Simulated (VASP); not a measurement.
Data:

```
CELL_PARAMETERS angstrom
      0.00000     2.44796     2.44796
      2.44796     0.00000     2.44796
      2.44796     2.44796     0.00000
ATOMIC_POSITIONS crystal
  Pb 0.00000 0.00000 0.00000
  O  0.25000 0.25000 0.25000
```

All values below come from PBEsol GGA, VASP's PBE PAW potentials (set 64) (plane waves; VASP). Run with 520 eV cut-off, 8×8×8 Γ-centred mesh, Gaussian smearing of 0.050 eV, potentials Pb_d O.

Energy and stress use the plane-wave basis of the starting cell.

Problem. The ions, cell shape and volume are relaxed. Which structure does the run end with?

Solution. 
```
CELL_PARAMETERS angstrom
      0.00000     2.76200     2.76200
      2.76200     0.00000     2.76200
      2.76200     2.76200     0.00000
ATOMIC_POSITIONS crystal
  Pb 0.00000 0.00000 0.00000
  O  0.25000 0.25000 0.25000
```
Space group F-43m (216), at a tolerance of 0.03 Å.

Problem. How do energy and volume change from the first to the last step?

Solution. The energy (σ→0) changes by -895.6 meV/atom and the volume by +43.6 %, in 20 ionic steps.

| step | E(σ→0) (eV) | max force (eV/Å) | pressure (GPa) | volume (Å³) |
|---|---|---|---|---|
| 1 | -9.0957 | 0.000 | 58.65 | 29.34 |
| 2 | -9.6859 | 0.000 | -19.43 | 58.56 |
| 3 | -10.8850 | 0.000 | -1.12 | 42.66 |
| 4 | -10.8867 | 0.000 | -0.25 | 42.25 |
| 5 | -10.8866 | 0.000 | 0.37 | 41.96 |
| 6 | -10.8866 | 0.000 | 0.38 | 41.97 |
| 7 | -10.8866 | 0.000 | 0.35 | 41.97 |
| 8 | -10.8866 | 0.000 | 0.35 | 41.97 |
| 9 | -10.8866 | 0.000 | 0.35 | 41.97 |
| 10 | -10.8866 | 0.000 | 0.35 | 41.97 |
| 11 | -10.8866 | 0.000 | 0.35 | 41.97 |
| 12 | -10.8866 | 0.000 | 0.35 | 41.97 |
| 13 | -10.8866 | 0.000 | 0.36 | 41.98 |
| 14 | -10.8866 | 0.000 | 0.35 | 41.98 |
| 15 | -10.8867 | 0.000 | 0.32 | 41.99 |
| 16 | -10.8867 | 0.000 | 0.30 | 42.00 |
| 17 | -10.8867 | 0.000 | 0.25 | 42.03 |
| 18 | -10.8868 | 0.000 | 0.13 | 42.09 |
| 19 | -10.8868 | 0.000 | -0.16 | 42.21 |
| 20 | -10.8868 | 0.000 | -0.06 | 42.14 |

The structure was generated: PbO was put into the zinc blende type (F-43m), which need not be its known phase. This run relaxes it. Symmetry was kept, so distortions that lower it aren't found.
